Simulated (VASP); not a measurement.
Method: PBEsol GGA, VASP's PBE PAW potentials (set 64) (plane waves; VASP).

Input for VASP

### INCAR
```
ENCUT = 500   ! plane-wave cut-off (eV)
NSW = 40   ! most ionic steps
EDIFF = 1E-6   ! SCF stop (eV)
LWAVE = F
LASPH = T
EDIFFG = -0.02
LCHARG = F
LREAL = F   ! projection in real space or not
ALGO = Normal
MAGMOM = -0.0 3*0.2
NELM = 100
PSTRESS = 300   ! kbar
ISMEAR = 1   ! Methfessel-Paxton
SYSTEM = Ni3Al
GGA = PS
LORBIT = 10
ISPIN = 2   ! spin-polarised
ISIF = 3   ! ions, shape and volume
PREC = Accurate
LMAXMIX = 4
SIGMA = 0.1   ! width (eV)
IBRION = 2   ! conjugate gradients
```

File KPOINTS:
```
Automatic mesh
0
gamma
9 9 9
```

POSCAR:
```
Ni3Al
1
    3.3876282358    -0.0000000000    -0.0000000000
   -0.0000000000     3.3876282358    -0.0000000000
   -0.0000000000     0.0000000000     3.3876282358
Al Ni
1 3
Direct
  0.0000000000   0.0000000000   0.0000000000
  0.0000000000   0.5000000000   0.5000000000
  0.5000000000   0.0000000000   0.5000000000
  0.5000000000   0.5000000000   0.0000000000
```

POTCAR, in this order: Al Ni (PBE.64 set). Program: vasp_std.

**Question.** Estimate the energy per atom (σ→0), cell moment, band gap (on the k-mesh).

**Answer.** 
- energy per atom (σ→0) = -5.973 eV/atom
- cell moment = -0.01 μB (practically non-magnetic)
- band gap (on the k-mesh) = none (metal, semimetal or under 0.01 eV)

### OSZICAR
```
...
DAV:  13    -0.238901725938E+02   -0.24477E-04   -0.25909E-05  3336   0.829E-02    0.502E-02
DAV:  14    -0.238901601993E+02    0.12395E-04   -0.81981E-06  3032   0.564E-02    0.488E-02
DAV:  15    -0.238901927687E+02   -0.32569E-04   -0.32334E-05  3200   0.111E-01    0.580E-02
DAV:  16    -0.238900800305E+02    0.11274E-03   -0.74136E-04  3268   0.523E-01    0.234E-02
DAV:  17    -0.238900873987E+02   -0.73682E-05   -0.20809E-04  3320   0.210E-01    0.203E-02
DAV:  18    -0.238900905977E+02   -0.31990E-05   -0.12649E-05  2856   0.517E-02    0.188E-02
DAV:  19    -0.238900907949E+02   -0.19714E-06   -0.12118E-07  1532   0.496E-03
   1 F= -.16610652E+02 E0= -.16610855E+02  d E =-.166107E+02  mag=    -0.0090
```

The compound is Ni3Al in the L1_2 structure. It was relaxed first under an external pressure of 30 GPa. F and E0 in the last line of OSZICAR include the pV term of that pressure; the energy per atom in the answer doesn't.
